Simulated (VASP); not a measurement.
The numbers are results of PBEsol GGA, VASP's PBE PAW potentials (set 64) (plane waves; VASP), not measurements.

VASP ran on this input.

**INCAR**
```
SYSTEM = ZnS
PREC = Accurate; ENCUT = 400; LREAL = .FALSE.
LASPH = .TRUE.; NBANDS = 66
EDIFF = 1E-7; NELM = 100; ALGO = Normal
LMAXMIX = 4
ISMEAR = 0; SIGMA = 0.01
GGA = PS
LWAVE = .FALSE.; LCHARG = .FALSE.; NEDOS = 1001
LOPTICS = .TRUE.; CSHIFT = 0.1
```

**POSCAR**
```
ZnS
1
    1.8907594470    -3.2748913860     0.0000000000
    1.8907594470     3.2748913860    -0.0000000000
    0.0000000000     0.0000000000     6.2008511246
Zn S
2 2
Direct
  0.6666670000   0.3333330000   0.5002468963
  0.3333330000   0.6666670000   0.0002468963
  0.6666670000   0.3333330000   0.8747531037
  0.3333330000   0.6666670000   0.3747531037
```

**KPOINTS**
```
Automatic
0
gamma
  10 10 6
```

POTCAR, in this order: Zn S (PBE.64 set). Program: vasp_std.

What VASP printed:

File OUTCAR:
```
 ion  position               nearest neighbor table
   1  0.667  0.333  0.500-   4 2.32   4 2.32   4 2.32   3 2.32
   2  0.333  0.667  0.000-   3 2.32   3 2.32   3 2.32   4 2.32
   3  0.667  0.333  0.875-   2 2.32   2 2.32   2 2.32   1 2.32
   4  0.333  0.667  0.375-   1 2.32   1 2.32   1 2.32   2 2.32
  LATTYP: Found a hexagonal cell.
 ALAT       =     3.7815188584
 C/A-ratio  =     1.6397779191
 Subroutine PRICEL returns:
 Original cell was already a primitive cell.
 Subroutine GETGRP returns: Found 12 space group operations
The static configuration has the point symmetry C_3v.
 The point group associated with its full space group is C_6v.
The dynamic configuration has the point symmetry C_3v.
 Subroutine INISYM returns: Found 12 space group operations
 Subroutine IBZKPT returns following result:
 Found     56 irreducible k-points:

 Following reciprocal coordinates:
            Coordinates               Weight
  0.000000  0.000000  0.000000      1.000000
  0.100000  0.000000  0.000000      6.000000
  0.200000  0.000000  0.000000      6.000000
  0.300000  0.000000  0.000000      6.000000
  0.400000  0.000000  0.000000      6.000000
  0.500000  0.000000  0.000000      3.000000
  0.100000  0.100000  0.000000      6.000000
  0.200000  0.100000  0.000000     12.000000
  0.300000  0.100000  0.000000     12.000000
  0.400000  0.100000  0.000000     12.000000
  0.200000  0.200000  0.000000      6.000000
  0.300000  0.200000  0.000000     12.000000
  0.400000  0.200000  0.000000      6.000000
  0.300000  0.300000  0.000000      6.000000
  0.000000  0.000000  0.166667      2.000000
  0.100000  0.000000  0.166667     12.000000
  0.200000  0.000000  0.166667     12.000000
  0.300000  0.000000  0.166667     12.000000
  0.400000  0.000000  0.166667     12.000000
  0.500000  0.000000  0.166667      6.000000
...
```

File OSZICAR:
```
       N       E                     dE             d eps       ncg     rms          rms(c)
DAV:   1     0.267843292766E+03    0.26784E+03   -0.10122E+04  8172   0.555E+02
DAV:   2     0.216191723361E+02   -0.24622E+03   -0.20827E+03  7536   0.174E+02
DAV:   3    -0.149855958579E+02   -0.36605E+02   -0.35234E+02  8580   0.605E+01
DAV:   4    -0.159767417862E+02   -0.99115E+00   -0.98862E+00  8616   0.106E+01
DAV:   5    -0.159805898760E+02   -0.38481E-02   -0.38478E-02  8496   0.660E-01    0.102E+01
DAV:   6    -0.152301751482E+02    0.75041E+00   -0.35509E-01 10470   0.160E+01    0.767E+00
DAV:   7    -0.151706394963E+02    0.59536E-01   -0.16963E-01  9336   0.244E+00    0.339E+00
DAV:   8    -0.151644536080E+02    0.61859E-02   -0.11049E-02  9328   0.124E+00    0.545E-01
DAV:   9    -0.151636264924E+02    0.82712E-03   -0.33313E-03  8264   0.190E-01    0.813E-02
DAV:  10    -0.151637029221E+02   -0.76430E-04   -0.32543E-04  8646   0.462E-02    0.816E-02
DAV:  11    -0.151637483031E+02   -0.45381E-04   -0.48678E-06  8248   0.912E-03    0.333E-02
DAV:  12    -0.151637843478E+02   -0.36045E-04   -0.19957E-05  8224   0.134E-02    0.337E-03
DAV:  13    -0.151637849038E+02   -0.55600E-06   -0.88168E-07  8752   0.319E-03    0.197E-03
DAV:  14    -0.151637849830E+02   -0.79189E-07   -0.78848E-08  7824   0.918E-04
   1 F= -.15163785E+02 E0= -.15163785E+02  d E =-.752056E-14
 imaginary and real dielectric function
```

OUTCAR:
```
------------------------ aborting loop because EDIFF is reached ----------------------------------------
  FORCE on cell =-STRESS in cart. coord.  units (eV):
  Direction    XX          YY          ZZ          XY          YZ          ZX
  --------------------------------------------------------------------------------------
  Total        0.0200542      0.0200542      0.0507899      0.0000000      0.0000000      0.0000000
  in kB        0.4184101      0.4184101      1.0596767      0.0000000      0.0000000      0.0000000
  external PRESSURE =       0.6321656 kB  Pullay stress =       0.0000000 kB
  volume of cell :       76.79
      direct lattice vectors                 reciprocal lattice vectors
     1.890759447 -3.274891386  0.000000000     0.264444005 -0.152676819  0.000000000
     1.890759447  3.274891386  0.000000000     0.264444005  0.152676819  0.000000000
     0.000000000  0.000000000  6.200851125     0.000000000  0.000000000  0.161268184
  FREE ENERGIE OF THE ION-ELECTRON SYSTEM (eV)
  ---------------------------------------------------
  free  energy   TOTEN  =       -15.1637849830 eV

  energy  without entropy=      -15.1637849830  energy(sigma->0) =      -15.16378498

 plasma frequency squared (from intraband transitions) (eV^2)
  --------------------------------------------------------------------------------------
       0.000       0.000       0.000
       0.000       0.000       0.000
       0.000       0.000       0.000

 plasma frequency squared (from interband transitions, int dw w eps(2)(w)) (eV^2)
  --------------------------------------------------------------------------------------
     332.402       0.000      -0.000       0.000       0.000       0.000
      -0.000      -0.000     332.402       0.000      -0.000       0.000
       0.000      -0.000      -0.000      -0.000     332.220       0.000
```
(Selected blocks of OUTCAR.)

The dielectric response may not be converged in the k-mesh; for small gaps it tends to come out too large.

The compound is ZnS in the wurtzite structure, the high-temperature form. It was relaxed first.
